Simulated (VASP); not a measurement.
All values below come from PBE GGA, VASP's PBE PAW potentials (set 64) (plane waves; VASP 6.6.1).

The input files of a VASP run:

### INCAR
```
SYSTEM = AlB2
PREC = Accurate; ENCUT = 600; LREAL = .FALSE.
LASPH = .TRUE.
EDIFF = 1E-7; NELM = 100; ALGO = Normal
ISMEAR = 1; SIGMA = 0.1
GGA = PE
ISIF = 2
LWAVE = .FALSE.; LCHARG = .FALSE.
```

### KPOINTS
```
Automatic mesh
0
Gamma
  12 12 8
0 0 0
```

File POSCAR:
```
AlB2
2.8860680
  0.5000001016  -0.8660254255   0.0000000000
  0.5000001016   0.8660254255   0.0000000000
  0.0000000000   0.0000000000   1.0950984222
Al B
1 2
direct
  1.0000000000   1.0000000000   1.0000000000
  0.3333330000   0.6666670000   0.5000000000
  0.6666670000   0.3333330000   0.5000000000
```

POTCAR, in this order: Al B (PBE.64 set). Program: vasp_std.

Output of the run:

**OSZICAR**
```
       N       E                     dE             d eps       ncg     rms          rms(c)
DAV:   1     0.116912648876E+02    0.11691E+02   -0.44185E+03  1584   0.100E+03
DAV:   2    -0.185975447747E+02   -0.30289E+02   -0.28728E+02  2208   0.145E+02
DAV:   3    -0.188977121317E+02   -0.30017E+00   -0.29933E+00  1936   0.176E+01
DAV:   4    -0.188983935823E+02   -0.68145E-03   -0.67999E-03  2536   0.762E-01
DAV:   5    -0.188983938880E+02   -0.30564E-06   -0.30619E-06  1976   0.105E-02    0.623E+00
DAV:   6    -0.172915008665E+02    0.16069E+01   -0.33301E+00  1648   0.114E+01    0.296E+00
DAV:   7    -0.170383351510E+02    0.25317E+00   -0.11853E+00  1992   0.676E+00    0.101E+00
DAV:   8    -0.170349480038E+02    0.33871E-02   -0.17282E-02  1688   0.144E+00    0.227E-01
DAV:   9    -0.170346845202E+02    0.26348E-03   -0.21914E-03  2048   0.301E-01    0.725E-02
DAV:  10    -0.170346604574E+02    0.24063E-04   -0.14917E-04  1744   0.908E-02    0.276E-02
DAV:  11    -0.170346612464E+02   -0.78892E-06   -0.30871E-06  2168   0.182E-02    0.616E-03
DAV:  12    -0.170346611585E+02    0.87871E-07   -0.80391E-08  1808   0.244E-03
   1 F= -.17034661E+02 E0= -.17034370E+02  d E =-.873259E-03
```

OUTCAR:
```
------------------------ aborting loop because EDIFF is reached ----------------------------------------
  FORCE on cell =-STRESS in cart. coord.  units (eV):
  Direction    XX          YY          ZZ          XY          YZ          ZX
  --------------------------------------------------------------------------------------
  Total        4.7973590      4.7973573      2.9549057      0.0000000     -0.0000000      0.0000000
  in kB      337.1391905    337.1390705    207.6589471      0.0000000     -0.0000000      0.0000000
  external PRESSURE =     293.9790693 kB  Pullay stress =       0.0000000 kB
  volume of cell :       22.80
      direct lattice vectors                 reciprocal lattice vectors
     1.443034293 -2.499408268  0.000000000     0.346492112 -0.200047350  0.000000000
     1.443034293  2.499408268  0.000000000     0.346492112  0.200047350  0.000000000
     0.000000000  0.000000000  3.160528513     0.000000000  0.000000000  0.316402778
 POSITION                                       TOTAL-FORCE (eV/Angst)
 -----------------------------------------------------------------------------------
      0.00000      0.00000      0.00000         0.000000     -0.000000      0.000000
      1.44303      0.83314      1.58026        -0.000000     -0.000000      0.000000
      1.44303     -0.83314      1.58026         0.000000      0.000000      0.000000
 -----------------------------------------------------------------------------------
    total drift:                                0.000000     -0.000000      0.000000
  FREE ENERGIE OF THE ION-ELECTRON SYSTEM (eV)
  ---------------------------------------------------
  free  energy   TOTEN  =       -17.0346611585 eV

  energy  without entropy=      -17.0337878992  energy(sigma->0) =      -17.03437007
```
(Selected blocks of OUTCAR.)

The compound is AlB2 in the AlB2 type structure. This cell was strained or had an atom moved on purpose. The electron count is odd and the run is not spin-polarised, which forces a metal.
